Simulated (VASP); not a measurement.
# Al13Si3C3N13 (P1) in VASP: single point with PBEsol

Aim: the single point of Al13Si3C3N13 with PBEsol.

Program: VASP 6.6.1. These are calculated values, not measurements. Logs are shortened: lines on timing, memory, paths and dates and some standing lists are left out, and cuts for length are marked.

### Step 1. The cell of the first run

The typed cell holds 96 atoms: a = 9.320 Å, b = 10.762 Å, c = 9.991 Å, α = 90.00°, β = 90.00°, γ = 90.00°.

### Step 2. Single point, PBEsol

Input file INCAR:

```
SYSTEM = Al13Si3C3N13
PREC = Accurate
ENCUT = 520
EDIFF = 1E-6
ISMEAR = -1
SIGMA = 0.05
LREAL = Auto
LASPH = .TRUE.
NELM = 60
ALGO = Normal
ISIF = 2
LWAVE = .FALSE.
LCHARG = .FALSE.
GGA = PS
NBANDS = 246
ISYM = 0
```

Input file KPOINTS:

```
Automatic mesh
0
Gamma
  1 1 1
  0.25 0.25 0.25
```

Input file POSCAR:

```
Al13Si3C3N13
1.0
    9.3199030000      0.0000000000      0.0000000000
    0.0000000000     10.7616960000      0.0000000000
    0.0000000000      0.0000000000      9.9913930000
Al Si N C
39 9 39 9
Direct
    0.1662360000      0.0830610000      0.2489010000
    0.0022180000      0.3320790000      0.2444730000
    0.0010540000      0.3322020000      0.7463970000
    0.4991860000      0.0849140000      0.2451040000
    0.4994850000      0.0854130000      0.7484070000
    0.3321620000      0.3362590000      0.2491590000
    0.3340620000      0.3372490000      0.7538120000
    0.1689490000      0.5824760000      0.2524810000
    0.1661270000      0.5826070000      0.7495970000
    0.9999690000      0.8364170000      0.7489480000
    0.8361940000      0.0836350000      0.2469130000
    0.8377640000      0.0799350000      0.7480470000
    0.6673460000      0.3298310000      0.7496630000
    0.5029790000      0.5831720000      0.2472660000
    0.3346140000      0.8339840000      0.2481710000
    0.3301570000      0.8351700000      0.7476040000
    0.8304530000      0.5845240000      0.2504230000
    0.8367710000      0.5818600000      0.7505420000
    0.6634660000      0.8351080000      0.2485480000
    0.6664620000      0.8344730000      0.7522160000
    0.9979690000      0.1646630000      0.4999950000
    0.3361470000      0.1666900000      0.5001610000
    0.3299250000      0.1644040000      0.9989000000
    0.1678570000      0.4199710000      0.4971020000
    0.1636880000      0.4200450000      0.9976030000
    0.9998120000      0.6660520000      0.4976360000
    0.0003040000      0.6690630000      0.9960010000
    0.6648130000      0.1670840000      0.4970470000
    0.5004670000      0.4170100000      0.9987040000
    0.3365650000      0.6679820000      0.4999510000
    0.1662990000      0.9136200000      0.9995530000
    0.8334170000      0.4169520000      0.4987140000
    0.8347040000      0.4147950000      0.0015470000
    0.6651820000      0.6670400000      0.4977220000
    0.6689030000      0.6664990000      0.9988260000
    0.5007680000      0.9186050000      0.4985620000
    0.4984420000      0.9185470000      0.9956810000
    0.8358160000      0.9194200000      0.4997330000
    0.8299980000      0.9176830000      0.9983250000
    0.1631200000      0.0814260000      0.7474780000
    0.9977630000      0.8341670000      0.2509090000
    0.6684500000      0.3348500000      0.2512300000
    0.5013950000      0.5870270000      0.7479870000
    0.9976190000      0.1684410000      0.0007820000
    0.6675470000      0.1670470000      0.0000530000
    0.5049740000      0.4135770000      0.4992390000
    0.3295200000      0.6646760000      0.9984150000
    0.1666420000      0.9179020000      0.4972210000
    0.9996500000      0.1647830000      0.1880950000
    0.9992390000      0.1685620000      0.6895000000
    0.3348070000      0.1676710000      0.1901190000
    0.3318720000      0.1673990000      0.6905390000
    0.1668720000      0.4182620000      0.1899750000
    0.1652240000      0.4170930000      0.6874980000
    0.9997630000      0.6664000000      0.1884200000
    0.9985740000      0.6675500000      0.6858490000
    0.6696110000      0.1656240000      0.6889180000
    0.4980790000      0.4157420000      0.1912060000
    0.4960740000      0.4186310000      0.6901590000
    0.3346920000      0.6683350000      0.1868030000
    0.3330020000      0.6638940000      0.6865650000
    0.1662040000      0.9183820000      0.6877910000
    0.8319470000      0.4173240000      0.1905300000
    0.8379360000      0.4182910000      0.6871470000
    0.6667080000      0.6668490000      0.1875310000
    0.6679700000      0.6654500000      0.6897310000
    0.4958340000      0.9182310000      0.6883840000
    0.8338570000      0.9163270000      0.1912230000
    0.8322220000      0.9188050000      0.6895360000
    0.1704660000      0.0833480000      0.4363300000
    0.0000910000      0.3315290000      0.4419120000
    0.9991750000      0.3361610000      0.9391240000
    0.5002000000      0.0795120000      0.4425410000
    0.3352030000      0.3306520000      0.9399190000
    0.1629590000      0.5822140000      0.4397180000
    0.1666920000      0.5817230000      0.9413980000
    0.9964720000      0.8324910000      0.9408490000
    0.8306430000      0.0829210000      0.4377070000
    0.8323310000      0.0836200000      0.9394760000
    0.6652490000      0.3350510000      0.9358650000
    0.4982620000      0.5841660000      0.4391340000
    0.5024200000      0.5830350000      0.9415780000
    0.3330000000      0.8316810000      0.9389070000
    0.8341040000      0.5840690000      0.4398090000
    0.8296240000      0.5843260000      0.9400570000
    0.6626490000      0.8322520000      0.4403010000
    0.6649290000      0.8339570000      0.9405150000
    0.6691990000      0.1639010000      0.1909950000
    0.1672750000      0.9165600000      0.1877240000
    0.4951520000      0.9154230000      0.1898330000
    0.1651760000      0.0836030000      0.9407030000
    0.5013770000      0.0824880000      0.9406910000
    0.3318530000      0.3340410000      0.4400010000
    0.0006450000      0.8326770000      0.4392970000
    0.6662010000      0.3311300000      0.4403130000
    0.3396630000      0.8350080000      0.4393550000
```

Potentials or basis: VASP PAW PBE potentials, release 64 (Al, Si, N, C).

Launch:

```sh
$ cat potpaw_PBE.64/Al/POTCAR potpaw_PBE.64/Si/POTCAR potpaw_PBE.64/N/POTCAR potpaw_PBE.64/C/POTCAR > POTCAR
$ mpirun -np 1 vasp_std > vasp.out
```

OUTCAR:

```text
SYSTEM = Al13Si3C3N13
   PREC = Accurate
   ENCUT = 520
   EDIFF = 1E-6
   ISMEAR = -1
   LREAL = Auto
   LASPH = .TRUE.
   NELM = 60
   ISIF = 2
   GGA = PS
   ISYM = 0

 ion  position               nearest neighbor table
   1  0.166  0.083  0.249-  70 1.87  49 1.88  89 1.89  51 1.91  48 3.05  23 3.05  44 3.08  11 3.08
                             2 3.09  21 3.09  31 3.09  22 3.10   4 3.10  41 3.10  15 3.11   6 3.13
   2  0.002  0.332  0.244-  53 1.87  49 1.89  63 1.91  71 1.97  44 3.01  33 3.02  25 3.04   6 3.08
                             1 3.09  11 3.09  24 3.11  42 3.11   8 3.11  32 3.12  21 3.12  17 3.15
   3  0.001  0.332  0.746-  50 1.85  64 1.88  54 1.88  72 1.93  21 3.05  32 3.07  25 3.08  24 3.08
                            18 3.09  40 3.09  44 3.09   9 3.10   7 3.10  13 3.11  12 3.11  33 3.11
   4  0.499  0.085  0.245-  51 1.86  88 1.88  90 1.91  73 1.97  45 3.04  23 3.04  37 3.07  28 3.08
                            19 3.09  22 3.09  36 3.10   1 3.10  15 3.11  42 3.12   6 3.12  11 3.14
   5  0.499  0.085  0.748-  52 1.88  67 1.90  57 1.90  92 1.92  22 3.04  37 3.05  13 3.06  28 3.07
                            36 3.07  23 3.08  45 3.09  20 3.12   7 3.12  16 3.12  40 3.14  12 3.15
   6  0.332  0.336  0.249-  58 1.86  53 1.87  93 1.91  51 1.91  24 3.05   8 3.06   2 3.08  29 3.08
                            46 3.09  14 3.10  25 3.10  22 3.10  23 3.11   4 3.12   1 3.13  42 3.13
   7  0.334  0.337  0.754-  59 1.86  74 1.86  54 1.91  52 1.93  29 3.02  25 3.04   9 3.07  23 3.08
                             3 3.10  13 3.11  43 3.11  46 3.11   5 3.12  24 3.13  22 3.13  40 3.18
   8  0.169  0.582  0.252-  75 1.87  53 1.87  60 1.92  55 1.93  24 3.01  26 3.05   6 3.06  30 3.07
                            47 3.08  25 3.09   2 3.11  14 3.11  15 3.12  41 3.14  27 3.15  17 3.15
   9  0.166  0.583  0.750-  54 1.89  61 1.89  76 1.92  56 1.92  25 3.03  47 3.05  27 3.05  18 3.07
[... 125 lines left out ...]
  95  0.666  0.331  0.440-  46 1.84  28 1.85  42 1.89  32 1.90
  96  0.340  0.835  0.439-  36 1.85  30 1.90  15 1.91  48 1.93

IMPORTANT INFORMATION: All symmetrisations will be switched off!
NOSYMM: (Re-)initialisation of all symmetry stuff for point group C_1.

----------------------------------------------------------------------------------------

                                     Primitive cell

  volume of cell :    1002.1164

  direct lattice vectors                    reciprocal lattice vectors
     9.319903000  0.000000000  0.000000000     0.107297254  0.000000000  0.000000000
     0.000000000 10.761696000  0.000000000     0.000000000  0.092922157  0.000000000
     0.000000000  0.000000000  9.991393000     0.000000000  0.000000000  0.100086144

  length of vectors
     9.319903000 10.761696000  9.991393000     0.107297254  0.092922157  0.100086144

  position of ions in fractional coordinates (direct lattice)
     0.166236000  0.083061000  0.248901000
     0.002218000  0.332079000  0.244473000
     0.001054000  0.332202000  0.746397000
     0.499186000  0.084914000  0.245104000
     0.499485000  0.085413000  0.748407000
     0.332162000  0.336259000  0.249159000
[... 256 lines left out ...]
   EFERMI_NEDOS =   21; number of points for ismear=-14 and -15
   IALGO  =     38    algorithm
   IMIX   =      4    mixing-type and parameters
     AMIX     =   0.40;   BMIX     =  1.00
     AMIX_MAG =   1.60;   BMIX_MAG =  1.00
  volume/ion in A,a.u.               =      10.44        70.44
  Fermi-wavevector in a.u.,A,eV,Ry     =   1.189084  2.247043 19.237559  1.413921
  Thomas-Fermi vector in A             =   2.325199
   LORBIT       =      0    0 simple, 1 ext, 2 COOP (PROOUT), +10 PAW based schemes
   GGA     = PS    functional components
   LHFCALC =     F    Hartree Fock is set to
   AEXX    =    0.0000 exact exchange contribution
   IVDW    =     0    specifies the selected vdW correction
   LEPSILON=     F    determine dielectric tensor
   LRPA    =     F    only Hartree local field effects (RPA)
 non-spin polarized calculation
  energy-cutoff  :      520.00
  volume of cell :     1002.12
 maximum number of plane-waves:     26981
 NGX is ok and might be reduce to    70
   NGX = 35   NGY = 41   NGZ = 37

 number of electron     383.9999990 magnetization

 Free energy of the ion-electron system (eV)
  ---------------------------------------------------
  ext. energy  EPLUGINS =         0.00000000
  ---------------------------------------------------
  free energy    TOTEN  =      -738.11474810 eV

  energy without entropy =     -738.11474805  energy(sigma->0) =     -738.11474808

 E-fermi :   9.3351     XC(G=0): -11.1882

 val. band max:        8.4357588372   @ k =   0.2500   0.2500   0.2500
 cond. band min:      10.2408852658   @ k =  -0.2500  -0.2500   0.2500
 fundamental gap:      1.8051264286
 Fermi energy:         9.3351363993

 k-point     1 :       0.2500    0.2500    0.2500
  band No.  band energies     occupation
      1     -10.0768      2.00000
      2      -9.4843      2.00000
      3      -9.3009      2.00000
      4      -9.1607      2.00000
      5      -8.9316      2.00000
      6      -8.6063      2.00000
[... 817 lines left out ...]
    203      11.2481      0.00000
    204      11.3769      0.00000
 [bands above 204 left out]

------------------------ aborting loop because EDIFF is reached ----------------------------------------

  FORCE on cell =-STRESS in cart. coord.  units (eV):
  Direction    XX          YY          ZZ          XY          YZ          ZX
  --------------------------------------------------------------------------------------
  -------------------------------------------------------------------------------------
  Total        8.0308319     11.0915462      7.7223707     -0.1817206     -2.6546255     -1.2393027
  in kB       12.8396434     17.7330942     12.3464776     -0.2905337     -4.2441986     -1.9813893
  external PRESSURE =      14.3064051 kB  Pullay stress =       0.0000000 kB

 VOLUME and BASIS-vectors are now :
 -----------------------------------------------------------------------------
  energy-cutoff  :      520.00
  volume of cell :     1002.12
      direct lattice vectors                 reciprocal lattice vectors
     9.319903000  0.000000000  0.000000000     0.107297254  0.000000000  0.000000000
     0.000000000 10.761696000  0.000000000     0.000000000  0.092922157  0.000000000
     0.000000000  0.000000000  9.991393000     0.000000000  0.000000000  0.100086144

 POSITION                                       TOTAL-FORCE (eV/Angst)
 -----------------------------------------------------------------------------------
      1.54930      0.89388      2.48687         1.660483     -0.426649     -0.595503
      0.02067      3.57373      2.44263        -0.061680      0.100205      1.780459
      0.00982      3.57506      7.45755         0.142551      0.904922     -0.410861
      4.65237      0.91382      2.44893        -1.158266     -1.510685      0.850315
      4.65515      0.91919      7.47763         0.449051     -0.685459      0.235956
      3.09572      3.61872      2.48945         0.018551     -1.839891      0.200560
[... 88 lines left out ...]
      6.20893      3.56352      4.39934        -0.903044      2.576188     -1.007814
      3.16563      8.98610      4.38977        -3.314359     -0.098498      2.143396
 -----------------------------------------------------------------------------------
    total drift:                                0.029312     -0.027594     -0.029672

  FREE ENERGIE OF THE ION-ELECTRON SYSTEM (eV)
  ---------------------------------------------------
  free  energy   TOTEN  =      -738.1147481042 eV

  energy  without entropy=     -738.1147480523  energy(sigma->0) =     -738.11474808
```

It took 48 min on 1 thread of AMD EPYC 7R43 (Zen 3), shared host; peak memory 1.2 GiB.

What came out:

| Property | Result |
| --- | --- |
| Free energy | -738.1147 eV |
| Pressure | 1.4 GPa |
| Largest force | 4.698 eV/Å |
| Band gap on the k mesh | 1.81 eV (least direct gap 1.81 eV) |

Forces on the atoms (eV/Å):
```
Al   1.660 -0.427 -0.596
Al  -0.062  0.100  1.780
Al   0.143  0.905 -0.411
Al  -1.158 -1.511  0.850
Al   0.449 -0.685  0.236
Al   0.019 -1.840  0.201
Al  -1.489 -1.262 -0.790
Al  -0.425  0.617  0.259
Al  -0.754 -0.377 -1.165
Al  -1.073 -0.795 -0.035
Al  -0.269 -0.962  1.359
Al  -1.516  0.643 -0.416
Al   0.839 -0.047 -1.064
Al  -0.169  0.547  0.464
Al  -0.254  0.844  0.480
Al   1.601  0.179 -0.700
Al   0.325  0.442  0.265
Al   0.211 -0.086 -0.299
Al  -0.881  0.566  0.370
Al  -0.680  1.155 -0.437
Al   0.092  0.224 -1.276
Al   0.536 -0.412 -0.812
Al   1.787  0.321  1.489
Al  -0.493 -0.675 -0.006
Al   1.478 -1.803  1.035
Al   0.126 -0.115 -0.188
Al  -0.971  0.408  1.016
Al  -0.340 -1.905  0.003
Al  -0.569 -1.717  0.881
Al  -1.308  0.384 -1.432
Al  -0.485  0.120  1.043
Al   0.809  0.141 -0.276
Al  -1.001  0.858 -0.251
Al   0.526  0.773 -0.905
Al   0.364  1.728  1.024
Al   0.462 -0.077 -0.438
Al   0.469 -0.394  2.262
Al  -1.496 -0.572 -0.676
Al   0.011 -0.978  1.010
Si   1.140  1.464  1.206
Si   1.738  1.065 -0.455
Si  -0.559 -1.538  0.154
Si  -0.172 -0.207 -0.600
Si   1.239 -1.113  0.290
Si  -2.397 -0.932  0.648
Si  -2.196 -0.120 -1.629
Si   0.294  1.812  1.511
Si   1.471 -1.197 -2.408
N   -0.010  1.410 -2.317
N    1.652 -1.687  0.392
N   -1.455  1.443 -0.116
N   -2.201 -0.768  0.324
N   -0.718  0.334 -1.337
N    0.105  0.325  1.516
N   -0.326  0.665  0.013
N    0.639  0.007  1.606
N    0.379  0.405  0.112
N    2.363  0.492 -0.989
N    1.426  2.519 -0.026
N   -0.186 -2.335 -2.861
N    2.040 -1.076  2.548
N   -0.623  2.124 -0.533
N   -0.866 -0.454 -0.106
N   -0.747 -0.365  1.141
N    0.296 -0.976 -0.111
N   -2.221 -1.250  1.112
N    0.656 -0.691  0.889
N    1.394 -1.237 -0.371
N    0.316 -0.478  0.686
N   -1.305 -0.985  2.294
N   -0.060  0.077 -0.714
N   -0.419 -2.005  0.539
N    0.244  1.479  0.300
N   -0.519  2.209  0.030
N    0.682  0.327  0.117
N    1.710  1.688 -0.256
N    0.053 -0.098 -1.422
N    0.940  0.340  0.507
N    0.850  2.523  0.612
N    0.894 -0.902  0.806
N    0.813 -2.100  0.839
N   -2.217  0.932 -2.179
N   -0.636 -3.722 -1.140
N   -0.521 -0.272  0.027
N    1.002 -0.965 -0.255
N    1.627 -0.350  0.770
N    0.764 -1.200 -0.999
C    0.880  4.149 -2.021
C   -3.153 -1.537  0.681
C    1.586  0.012 -1.032
C   -3.280  0.824 -2.846
C    2.025  2.453 -0.822
C    2.402  1.454  1.252
C    0.876  1.233 -0.368
C   -0.903  2.576 -1.008
C   -3.314 -0.098  2.143
```

Caveat: the PAW data sets were made with another functional, which shifts forces and pressure a little; a shifted mesh leaves out Γ, where band edges can lie. A k mesh can miss the band edges.
